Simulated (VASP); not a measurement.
```yaml
crystal:
  lattice:
    - [0.00000, 2.11984, 2.11984]
    - [2.11984, 0.00000, 2.11984]
    - [2.11984, 2.11984, 0.00000]
  atoms:
    - { symbol: Be, position: [0.25000, 0.25000, 0.25000] }
    - { symbol: Be, position: [0.75000, 0.75000, 0.75000] }
    - { symbol: C, position: [0.00000, 0.00000, 0.00000] }
```

Method: PW91 GGA, VASP's PBE PAW potentials (set 64) (plane waves; VASP). Numerical set-up: 520 eV cut-off, 9×9×9 Γ-centred mesh, Gaussian smearing of 0.050 eV, potentials Be C.

Problem. Give the stress tensor in GPa (positive for a compressed cell).

Solution. 
```
14.43   0.00   0.00
 0.00  14.43   0.00
 0.00   0.00  14.43
```
The pressure is its mean diagonal, 14.43 GPa.

The compound is Be2C in the antifluorite structure. This cell is one point of a volume scan, at 0.94 of the reference volume.
